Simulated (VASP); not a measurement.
The input files of a VASP run:

**KPOINTS**
```
Automatic mesh
0
Gamma
9 9 9
0 0 0
```

POSCAR:
```
CoGa
1
    2.9376000000     0.0000000000     0.0000000000
    0.0000000000     2.9376000000     0.0000000000
    0.0000000000     0.0000000000     2.9376000000
Ga Co
1 1
Direct
  0.5000000000   0.5000000000   0.5000000000
  0.0000000000   0.0000000000   0.0000000000
```

### INCAR
```
SYSTEM = CoGa
PREC = Accurate
ENCUT = 520
EDIFF = 1E-6
NELM = 60
ALGO = Normal
LREAL = .FALSE.
LASPH = .TRUE.
ISMEAR = 1
SIGMA = 0.1
GGA = PE
LMAXMIX = 4
LWAVE = .FALSE.
LCHARG = .FALSE.
ISIF = 2
```

POTCAR, in this order: Co Ga_d (PBE.64 set). Program: vasp_std.

Output of the run:

### standard output
```
 POSCAR found type information on POSCAR GaCo
 POSCAR found :  2 types and       2 ions
 Reading from existing POTCAR
 Reading from existing POTCAR
 WARNING: type information on POSCAR and POTCAR are incompatible
 POTCAR overwrites the type information in POSCAR
 typ   1 type information:  Ga Co
 WARNING: type information on POSCAR and POTCAR are incompatible
 POTCAR overwrites the type information in POSCAR
 typ   2 type information:  Co Ga
 LDA part: xc-table for (Slater+PW92), standard interpolation
 POSCAR, INCAR and KPOINTS ok, starting setup
 WAVECAR not read
 entering main loop
       N       E                     dE             d eps       ncg     rms          rms(c)
DAV:   1     0.918350690404E+02    0.91835E+02   -0.11528E+04  1114   0.262E+03
DAV:   2    -0.704382842287E+01   -0.98879E+02   -0.96363E+02  1078   0.338E+02
DAV:   3    -0.113854627364E+02   -0.43416E+01   -0.43138E+01  1232   0.767E+01
DAV:   4    -0.114403413825E+02   -0.54879E-01   -0.54873E-01  1333   0.835E+00
DAV:   5    -0.114418912708E+02   -0.15499E-02   -0.15499E-02  1375   0.123E+00    0.929E+00
DAV:   6    -0.128683884436E+02   -0.14265E+01   -0.25268E+01  1196   0.651E+01    0.129E+01
DAV:   7    -0.104535949955E+02    0.24148E+01   -0.11132E+01  1085   0.480E+01    0.156E+00
DAV:   8    -0.104427633000E+02    0.10832E-01   -0.26714E-01  1236   0.545E+00    0.679E-01
DAV:   9    -0.104361364429E+02    0.66269E-02   -0.21146E-02  1430   0.219E+00    0.144E-01
DAV:  10    -0.104358427790E+02    0.29366E-03   -0.66631E-04  1374   0.383E-01    0.630E-02
DAV:  11    -0.104358346059E+02    0.81731E-05   -0.49016E-05  1552   0.122E-01    0.129E-02
DAV:  12    -0.104358338401E+02    0.76584E-06   -0.24273E-06  1156   0.264E-02
   1 F= -.10435834E+02 E0= -.10436283E+02  d E =0.134830E-02
```

### OUTCAR
```
------------------------ aborting loop because EDIFF is reached ----------------------------------------
  FORCE on cell =-STRESS in cart. coord.  units (eV):
  Direction    XX          YY          ZZ          XY          YZ          ZX
  --------------------------------------------------------------------------------------
  Total       -1.3926686     -1.3926686     -1.3926686      0.0000000      0.0000000      0.0000000
  in kB      -88.0197999    -88.0197999    -88.0197999      0.0000000      0.0000000      0.0000000
  external PRESSURE =     -88.0197999 kB  Pullay stress =       0.0000000 kB
  volume of cell :       25.35
      direct lattice vectors                 reciprocal lattice vectors
     2.937600000  0.000000000  0.000000000     0.340413943  0.000000000  0.000000000
     0.000000000  2.937600000  0.000000000     0.000000000  0.340413943  0.000000000
     0.000000000  0.000000000  2.937600000     0.000000000  0.000000000  0.340413943
 POSITION                                       TOTAL-FORCE (eV/Angst)
 -----------------------------------------------------------------------------------
      1.46880      1.46880      1.46880         0.000000      0.000000      0.000000
      0.00000      0.00000      0.00000         0.000000      0.000000      0.000000
 -----------------------------------------------------------------------------------
    total drift:                                0.000000      0.000000     -0.000000
  FREE ENERGIE OF THE ION-ELECTRON SYSTEM (eV)
  ---------------------------------------------------
  free  energy   TOTEN  =       -10.4358338401 eV

  energy  without entropy=      -10.4371821443  energy(sigma->0) =      -10.43628327
```
(Selected blocks of OUTCAR.)

Problem. From input and log, find the fault in this run and mend it.

Solution. The cause: POTCAR lists the elements in another order than POSCAR. The run ends without an error. Against the sound run, the energy is the same and the pressure nearly so, but only because the two sites of the CsCl type are equivalent: swapping Co and Ga gives the same crystal. Where the sites differ, the same slip computes another structure. To mend it, use POTCAR Ga_d Co of the PBE.64 set.

The mended run (PBE GGA, plane waves, VASP's PBE PAW potentials (set 64)) converges, and its OSZICAR ends with
```
   1 F= -.10435834E+02 E0= -.10436283E+02  d E =0.134830E-02
```

The compound is CoGa in the CsCl type structure. The cell was not relaxed at this level. The run is not spin-polarised, so no magnetic state was tried.
